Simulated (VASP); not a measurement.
Level of theory: PBE GGA, VASP's PBE PAW potentials (set 64) (plane waves; VASP).

The input files of a VASP run:

**INCAR**
```
ALGO = Normal
EDIFF = 1E-6
EDIFFG = -0.02
ENCUT = 500
GGA = PE
IBRION = 2
ISIF = 3
ISMEAR = 1
LASPH = .True.
LCHARG = .False.
LMAXMIX = 4
LREAL = .False.
LWAVE = .False.
NELM = 100
NSW = 40
PREC = Accurate
PSTRESS = 200
SIGMA = 0.1
SYSTEM = TiS2
```

POSCAR:
```
TiS2
1
    1.5763347796    -2.7302928078     0.0000000000
    1.5763347796     2.7302928078     0.0000000000
    0.0000000000    -0.0000000000     5.1634608853
Ti S
1 2
Direct
  0.0000000000   0.0000000000   0.0000000000
  0.3333330000   0.6666670000   0.2851551851
  0.6666670000   0.3333330000   0.7148448149
```

**KPOINTS**
```
Automatic mesh
0
Gamma
11 11 6
0 0 0
```

POTCAR, in this order: Ti_sv S (PBE.64 set). Program: vasp_std.

The run wrote:

**OUTCAR**
```
 ion  position               nearest neighbor table
   1  0.000  0.000  0.000-   2 2.34   3 2.34   3 2.34   2 2.34   3 2.34   2 2.34
   2  0.333  0.667  0.285-   1 2.34   1 2.34   1 2.34
   3  0.667  0.333  0.715-   1 2.34   1 2.34   1 2.34
  LATTYP: Found a hexagonal cell.
 ALAT       =     3.1526703211
 C/A-ratio  =     1.6378055297
 Subroutine PRICEL returns:
 Original cell was already a primitive cell.
 Subroutine GETGRP returns: Found 12 space group operations
The static configuration has the point symmetry D_3d.
The dynamic configuration has the point symmetry D_3d.
 Subroutine INISYM returns: Found 12 space group operations
 Subroutine IBZKPT returns following result:
 Found     84 irreducible k-points:

 Following reciprocal coordinates:
            Coordinates               Weight
  0.000000  0.000000  0.000000      1.000000
  0.090909 -0.000000  0.000000      6.000000
  0.181818 -0.000000  0.000000      6.000000
  0.272727 -0.000000  0.000000      6.000000
  0.363636 -0.000000  0.000000      6.000000
  0.454545 -0.000000  0.000000      6.000000
  0.090909  0.090909  0.000000      6.000000
...
```

OSZICAR:
```
       N       E                     dE             d eps       ncg     rms          rms(c)
DAV:   1     0.207830777529E+03    0.20783E+03   -0.11863E+04  2688   0.154E+03
DAV:   2    -0.114293765969E+01   -0.20897E+03   -0.20672E+03  2864   0.399E+02
DAV:   3    -0.213763407282E+02   -0.20233E+02   -0.19633E+02  4248   0.108E+02
DAV:   4    -0.218672155718E+02   -0.49087E+00   -0.49068E+00  3240   0.176E+01
DAV:   5    -0.218856068677E+02   -0.18391E-01   -0.18462E-01  4376   0.311E+00    0.178E+01
DAV:   6    -0.201569737091E+02    0.17286E+01   -0.32972E+01  3512   0.491E+01    0.108E+01
DAV:   7    -0.193779136070E+02    0.77906E+00   -0.15569E+01  3656   0.294E+01    0.665E+00
DAV:   8    -0.192386373947E+02    0.13928E+00   -0.21636E+00  3512   0.126E+01    0.230E+00
DAV:   9    -0.192261410678E+02    0.12496E-01   -0.14316E-01  3544   0.361E+00    0.704E-01
DAV:  10    -0.192257932474E+02    0.34782E-03   -0.14323E-02  3192   0.113E+00    0.266E-01
DAV:  11    -0.192261666647E+02   -0.37342E-03   -0.27533E-03  3408   0.472E-01    0.179E-01
DAV:  12    -0.192259084500E+02    0.25821E-03   -0.10438E-03  3584   0.258E-01    0.597E-02
DAV:  13    -0.192259063292E+02    0.21208E-05   -0.15112E-04  3464   0.108E-01    0.299E-02
DAV:  14    -0.192259043516E+02    0.19776E-05   -0.75321E-06  3136   0.227E-02    0.952E-03
DAV:  15    -0.192259047752E+02   -0.42364E-06   -0.47754E-07  1624   0.570E-03
   1 F= -.13677757E+02 E0= -.13677614E+02  d E =-.136778E+02
       N       E                     dE             d eps       ncg     rms          rms(c)
DAV:   1    -0.193379704118E+02   -0.11207E+00   -0.16038E+00  2824   0.170E+01    0.174E+00
DAV:   2    -0.193140982649E+02    0.23872E-01   -0.15986E-01  2688   0.478E+00    0.688E-01
DAV:   3    -0.193072780375E+02    0.68202E-02   -0.78247E-02  3240   0.154E+00    0.496E-01
DAV:   4    -0.193044727110E+02    0.28053E-02   -0.32995E-02  3760   0.159E+00    0.224E-01
DAV:   5    -0.193046853931E+02   -0.21268E-03   -0.14709E-03  3240   0.372E-01    0.134E-01
DAV:   6    -0.193049587783E+02   -0.27339E-03   -0.72177E-04  4480   0.180E-01    0.566E-02
DAV:   7    -0.193050099638E+02   -0.51185E-04   -0.12700E-04  3216   0.761E-02    0.166E-02
DAV:   8    -0.193050127591E+02   -0.27953E-05   -0.24482E-05  4048   0.332E-02    0.608E-03
DAV:   9    -0.193050128074E+02   -0.48269E-07   -0.13648E-06  1600   0.130E-02
   2 F= -.13683357E+02 E0= -.13683219E+02  d E =-.559958E-02
       N       E                     dE             d eps       ncg     rms          rms(c)
DAV:   1    -0.192961368500E+02    0.88759E-02   -0.26754E-02  2816   0.218E+00    0.225E-01
DAV:   2    -0.192957318894E+02    0.40496E-03   -0.25486E-03  2704   0.603E-01    0.891E-02
DAV:   3    -0.192956155891E+02    0.11630E-03   -0.12307E-03  3232   0.194E-01    0.614E-02
DAV:   4    -0.192955753367E+02    0.40252E-04   -0.51301E-04  3808   0.197E-01    0.287E-02
DAV:   5    -0.192955803924E+02   -0.50557E-05   -0.23644E-05  3240   0.471E-02    0.171E-02
DAV:   6    -0.192955863394E+02   -0.59470E-05   -0.11833E-05  4376   0.224E-02    0.733E-03
DAV:   7    -0.192955878677E+02   -0.15283E-05   -0.18765E-06  2160   0.953E-03    0.198E-03
DAV:   8    -0.192955880125E+02   -0.14480E-06   -0.38684E-07  1400   0.438E-03
   3 F= -.13683477E+02 E0= -.13683342E+02  d E =-.571906E-02
       N       E                     dE             d eps       ncg     rms          rms(c)
DAV:   1    -0.192805738101E+02    0.15014E-01   -0.11064E+00  2904   0.140E+01    0.135E+00
DAV:   2    -0.192743827580E+02    0.61911E-02   -0.44741E-01  3328   0.579E+00    0.993E-01
DAV:   3    -0.192583910610E+02    0.15992E-01   -0.14824E-01  3464   0.285E+00    0.420E-01
DAV:   4    -0.192559426579E+02    0.24484E-02   -0.11546E-02  4088   0.105E+00    0.134E-01
DAV:   5    -0.192560348295E+02   -0.92172E-04   -0.61189E-04  3008   0.226E-01    0.105E-01
DAV:   6    -0.192561023806E+02   -0.67551E-04   -0.24923E-04  3560   0.155E-01    0.291E-02
DAV:   7    -0.192560962849E+02    0.60958E-05   -0.90317E-05  4056   0.793E-02    0.219E-02
DAV:   8    -0.192560977625E+02   -0.14777E-05   -0.14768E-05  3120   0.416E-02    0.227E-03
DAV:   9    -0.192560976065E+02    0.15599E-06   -0.28658E-07  1504   0.684E-03
   4 F= -.13684638E+02 E0= -.13684549E+02  d E =-.116100E-02
       N       E                     dE             d eps       ncg     rms          rms(c)
DAV:   1    -0.192778488900E+02   -0.21751E-01   -0.18425E-01  2912   0.566E+00    0.561E-01
DAV:   2    -0.192771048793E+02    0.74401E-03   -0.84630E-02  3360   0.250E+00    0.427E-01
DAV:   3    -0.192739607663E+02    0.31441E-02   -0.26316E-02  3480   0.120E+00    0.165E-01
DAV:   4    -0.192735844758E+02    0.37629E-03   -0.15933E-03  4112   0.383E-01    0.499E-02
DAV:   5    -0.192735941087E+02   -0.96329E-05   -0.11318E-04  3096   0.860E-02    0.404E-02
DAV:   6    -0.192735997855E+02   -0.56767E-05   -0.40063E-05  3808   0.566E-02    0.124E-02
DAV:   7    -0.192735999508E+02   -0.16531E-06   -0.10210E-05  3720   0.230E-02    0.795E-03
DAV:   8    -0.192735995511E+02    0.39970E-06   -0.17886E-06  2352   0.146E-02
   5 F= -.13685635E+02 E0= -.13685503E+02  d E =-.215831E-02
       N       E                     dE             d eps       ncg     rms          rms(c)
DAV:   1    -0.192740877622E+02   -0.48781E-03   -0.15673E-04  2912   0.165E-01    0.161E-02
DAV:   2    -0.192740869483E+02    0.81389E-06   -0.70146E-05  3360   0.721E-02    0.126E-02
DAV:   3    -0.192740845223E+02    0.24260E-05   -0.21830E-05  3224   0.347E-02    0.470E-03
DAV:   4    -0.192740841944E+02    0.32788E-06   -0.11738E-06  1424   0.117E-02
   6 F= -.13685634E+02 E0= -.13685502E+02  d E =-.215759E-02
       N       E                     dE             d eps       ncg     rms          rms(c)
DAV:   1    -0.192708113117E+02    0.32732E-02   -0.38423E-03  2840   0.612E-01    0.778E-02
DAV:   2    -0.192707834480E+02    0.27864E-04   -0.10684E-03  3096   0.312E-01    0.486E-02
DAV:   3    -0.192707493249E+02    0.34123E-04   -0.34543E-04  3544   0.137E-01    0.199E-02
DAV:   4    -0.192707434362E+02    0.58887E-05   -0.38089E-05  3088   0.579E-02    0.864E-03
DAV:   5    -0.192707447121E+02   -0.12759E-05   -0.38536E-06  3184   0.150E-02    0.445E-03
DAV:   6    -0.192707451555E+02   -0.44338E-06   -0.46472E-07  1416   0.437E-03
   7 F= -.13685671E+02 E0= -.13685539E+02  d E =-.371289E-04
```

File OUTCAR:
```
------------------------ aborting loop because EDIFF is reached ----------------------------------------
  FORCE on cell =-STRESS in cart. coord.  units (eV):
  Direction    XX          YY          ZZ          XY          YZ          ZX
  --------------------------------------------------------------------------------------
  Total        5.5737108      5.5737165      5.5630861      0.0000000     -0.0000000      0.0000000
  in kB      199.5930919    199.5932932    199.2126239      0.0000000     -0.0000000      0.0000000
  external PRESSURE =      -0.5336637 kB  Pullay stress =     200.0000000 kB
  volume of cell :       44.74
      direct lattice vectors                 reciprocal lattice vectors
     1.591411049 -2.756406181 -0.000000000     0.314186583 -0.181395617  0.000000000
     1.591411049  2.756406181  0.000000000     0.314186583  0.181395617 -0.000000000
    -0.000000000  0.000000000  5.099809238     0.000000000 -0.000000000  0.196085766
  FREE ENERGIE OF THE ION-ELECTRON SYSTEM (eV)
  ---------------------------------------------------
  free  energy   TOTEN  =       -19.2707451555 eV

  energy  without entropy=      -19.2703474084  energy(sigma->0) =      -19.27061257
  enthalpy is  TOTEN    =       -13.6856712510 eV   P V=        5.5850739045

 reached required accuracy - stopping structural energy minimisation
```
(Selected blocks of OUTCAR.)

File CONTCAR:
```
TiS2
   1.00000000000000
     1.5914110485156714   -2.7564061814367395   -0.0000000000000000
     1.5914110485156714    2.7564061814367395    0.0000000000000000
    -0.0000000000000000    0.0000000000000000    5.0998092380858910
  Ti              S
     1     2
Direct
     0.0000000000000000    0.0000000000000000    0.0000000000000000
     0.3333330000000032    0.6666669999999968    0.2857106688437748
     0.6666669999999968    0.3333330000000032    0.7142893311562251
```

Without a dispersion term in the relaxation, distances and binding between the weakly bound layers, chains or molecules are unreliable, and so is what depends on them.

The compound is TiS2 in the 1T layered structure. This run relaxes it under an external pressure of 20 GPa. Symmetry was kept, so distortions that lower it aren't found.
